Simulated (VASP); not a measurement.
All values below come from PBE GGA, VASP's PBE PAW potentials (set 64) (plane waves; VASP 6.6.1).

A VASP calculation is set up with these files.

File POSCAR:
```
PtS2
1.0
  3.2869440000   0.0000000000   0.0000000000
 -1.6434730000   2.8465780000   0.0000000000
  0.0000000000   0.0000000000  16.7926240000
Pt S
1 2
direct
  0.0000000000   0.0000000000   0.5000000000
  0.3333330000   0.6666670000   0.5831500000
  0.6666670000   0.3333330000   0.4168500000
```

File KPOINTS:
```
Automatic mesh
0
Gamma
11 11 1
0 0 0
```

INCAR:
```
SYSTEM=PtS2
PREC=Accurate; ENCUT=300; LREAL=.FALSE.
LASPH=.TRUE.
EDIFF=1E-6; NELM=100; ALGO=Normal
LMAXMIX=6
ISMEAR=-1; SIGMA=0.1
GGA=PE
ISIF=2
LWAVE=.FALSE.; LCHARG=.FALSE.
```

POTCAR, in this order: Pt S (PBE.64 set). Program: vasp_std.

Output of the run:

### OSZICAR
```
       N       E                     dE             d eps       ncg     rms          rms(c)
DAV:   1     0.134322302754E+03    0.13432E+03   -0.66940E+03   480   0.751E+02
DAV:   2    -0.507186556714E+01   -0.13939E+03   -0.13486E+03   687   0.184E+02
DAV:   3    -0.160322539418E+02   -0.10960E+02   -0.10892E+02   627   0.642E+01
DAV:   4    -0.162253335505E+02   -0.19308E+00   -0.19290E+00   638   0.954E+00
DAV:   5    -0.162300004467E+02   -0.46669E-02   -0.46664E-02   656   0.135E+00    0.213E+01
DAV:   6    -0.151144449112E+02    0.11156E+01   -0.67484E+00   536   0.272E+01    0.134E+01
DAV:   7    -0.149918697241E+02    0.12258E+00   -0.16178E+00   515   0.143E+01    0.519E+00
DAV:   8    -0.149415146727E+02    0.50355E-01   -0.10208E-01   641   0.374E+00    0.108E+00
DAV:   9    -0.149389714492E+02    0.25432E-02   -0.28051E-02   543   0.168E+00    0.245E-01
DAV:  10    -0.149389717429E+02   -0.29369E-06   -0.30488E-03   649   0.514E-01    0.196E-01
DAV:  11    -0.149390133470E+02   -0.41604E-04   -0.17052E-04   599   0.120E-01    0.925E-02
DAV:  12    -0.149389969563E+02    0.16391E-04   -0.51289E-05   606   0.740E-02    0.400E-02
DAV:  13    -0.149389976302E+02   -0.67393E-06   -0.33655E-05   550   0.564E-02    0.142E-02
DAV:  14    -0.149389996949E+02   -0.20647E-05   -0.13860E-06   513   0.951E-03    0.108E-02
DAV:  15    -0.149390099506E+02   -0.10256E-04   -0.62236E-06   564   0.152E-02    0.712E-03
DAV:  16    -0.149390107738E+02   -0.82320E-06   -0.63389E-07   513   0.713E-03
   1 F= -.14939011E+02 E0= -.14938693E+02  d E =-.635679E-03
```

OUTCAR:
```
------------------------ aborting loop because EDIFF is reached ----------------------------------------
  FORCE on cell =-STRESS in cart. coord.  units (eV):
  Direction    XX          YY          ZZ          XY          YZ          ZX
  --------------------------------------------------------------------------------------
  Total        6.0777312      6.0777355      0.0194955     -0.0000021      0.0000000      0.0000000
  in kB       61.9752252     61.9752686      0.1987973     -0.0000218      0.0000000      0.0000000
  external PRESSURE =      41.3830970 kB  Pullay stress =       0.0000000 kB
  volume of cell :      157.12
      direct lattice vectors                 reciprocal lattice vectors
     3.286944000  0.000000000  0.000000000     0.304233963  0.175649606  0.000000000
    -1.643473000  2.846578000  0.000000000     0.000000000  0.351298998  0.000000000
     0.000000000  0.000000000 16.792624000     0.000000000  0.000000000  0.059549955
 POSITION                                       TOTAL-FORCE (eV/Angst)
 -----------------------------------------------------------------------------------
      0.00000      0.00000      8.39631        -0.000000      0.000000      0.000000
     -0.00000      1.89772      9.79262         0.000000      0.000000      0.069464
      1.64347      0.94886      7.00001         0.000000      0.000000     -0.069464
 -----------------------------------------------------------------------------------
    total drift:                                0.000000     -0.000000      0.000000
  FREE ENERGIE OF THE ION-ELECTRON SYSTEM (eV)
  ---------------------------------------------------
  free  energy   TOTEN  =       -14.9390107738 eV

  energy  without entropy=      -14.9383750953  energy(sigma->0) =      -14.93869293
```
(Selected blocks of OUTCAR.)

At this cut-off the stress carries a Pulay error, which pulls relaxed volumes low. The cell holds a wide vacuum, so values per volume refer to the whole cell.

The cell is a sheet with vacuum, built from a generated structure whose in-plane lattice was then scaled by 0.98. It isn't relaxed: the large positive in-plane stress shows a compressed sheet that would expand, so this isn't the equilibrium lattice of PtS2.
